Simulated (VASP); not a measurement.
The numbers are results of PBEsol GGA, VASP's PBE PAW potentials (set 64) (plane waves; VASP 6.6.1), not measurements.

A VASP calculation is set up with these files.

POSCAR:
```
ZrO2
1
    0.0000000000     2.5342264547     2.5342264547
    2.5342264547    -0.0000000000     2.5342264547
    2.5342264547     2.5342264547     0.0000000000
Zr O
1 2
Direct
  0.0000000000   0.0000000000   0.0000000000
  0.2500000000   0.2500000000   0.2500000000
  0.7500000000   0.7500000000   0.7500000000
```

File KPOINTS:
```
Automatic mesh
0
Gamma
7 7 7
0 0 0
```

### INCAR
```
SYSTEM  =  ZrO2
PREC  =  Accurate; ENCUT  =  520; LREAL  =  .FALSE.
LASPH  =  .TRUE.
EDIFF  =  1E-6; NELM  =  100; ALGO  =  Normal
LMAXMIX  =  4
ISMEAR  =  0; SIGMA  =  0.05
GGA  =  PS
IBRION  =  2; NSW  =  60; ISIF  =  3
EDIFFG  =  -0.02
LWAVE  =  .FALSE.; LCHARG  =  .FALSE.
```

POTCAR, in this order: Zr_sv O (PBE.64 set). Program: vasp_std.

### Question
What does the run give for the energy per atom (σ→0)?

### Answer

The energy per atom (σ→0) comes out as -9.975 eV/atom.

OSZICAR:
```
...
DAV:   7    -0.299673478413E+02    0.81605E-01   -0.12954E+00   864   0.952E+00    0.661E+00
DAV:   8    -0.299242659763E+02    0.43082E-01   -0.16529E-01   864   0.423E+00    0.437E-01
DAV:   9    -0.299241542017E+02    0.11177E-03   -0.14826E-02   848   0.896E-01    0.316E-01
DAV:  10    -0.299246426376E+02   -0.48844E-03   -0.43288E-03   728   0.670E-01    0.131E-01
DAV:  11    -0.299246407960E+02    0.18416E-05   -0.12638E-03   776   0.306E-01    0.123E-01
DAV:  12    -0.299245944326E+02    0.46363E-04   -0.25485E-04   760   0.128E-01    0.444E-03
DAV:  13    -0.299245951844E+02   -0.75175E-06   -0.60082E-06   776   0.208E-02
   1 F= -.29924595E+02 E0= -.29924595E+02  d E =-.299246E+02
```

The structure comes from a measured ZrO2 entry (Fm-3m) of the Crystallography Open Database, whose conditions weren't checked. This is the cubic high-temperature phase, which symmetry holds in place here: without thermal motion it is unstable towards the tetragonal phase, so the energy isn't that of ZrO2's ground state. It was relaxed first. The start is the result of an earlier pass.
